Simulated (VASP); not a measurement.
Here is the system:

```
CELL_PARAMETERS angstrom
     -1.65973     1.65973     1.65973
      1.65973    -1.65973     1.65973
      1.65973     1.65973    -1.65973
ATOMIC_POSITIONS crystal
  Ta 0.00000 0.00000 0.00000
```

All values below come from PBE GGA, VASP's PBE PAW potentials (set 64) (plane waves; VASP). Run with 480 eV cut-off, 14×14×14 Γ-centred mesh, first-order Methfessel-Paxton smearing of 0.10 eV, potentials Ta_pv.

Each row applies one change to this cell, which was relaxed at other settings and keeps the small stress of the first row; at a fixed cut-off the stress holds a Pulay part, so it need not integrate to ΔE exactly. Stress is in GPa, positive when the cell is compressed.

| change | ΔE (meV/atom) | σxx | σyy | σzz | largest shear component, with its sign (GPa) | largest force (eV/Å) |
|---|---|---|---|---|---|---|
| none | 0.0 | -0.01 | -0.01 | -0.01 | 0.00 | 0.000 |
| biaxial strain of -4.0 % in the xy plane | 91.7 | 21.55 | 21.55 | 15.21 | 0.00 | 0.000 |
| isotropic strain of +2.0 % | 39.7 | -10.89 | -10.89 | -10.89 | 0.00 | 0.000 |
| biaxial strain of -1.0 % in the yz plane | 5.2 | 3.50 | 4.68 | 4.68 | 0.00 | 0.000 |
| uniaxial strain of +0.5 % along z | 0.3 | -0.88 | -0.88 | -1.33 | 0.00 | 0.000 |
| uniaxial strain of +1.5 % along z | 3.2 | -2.38 | -2.38 | -4.18 | 0.00 | 0.000 |

Failed runs are left out, and for metals the shear rows, which the mesh's noise covers.

The compound is Ta in the bcc structure.
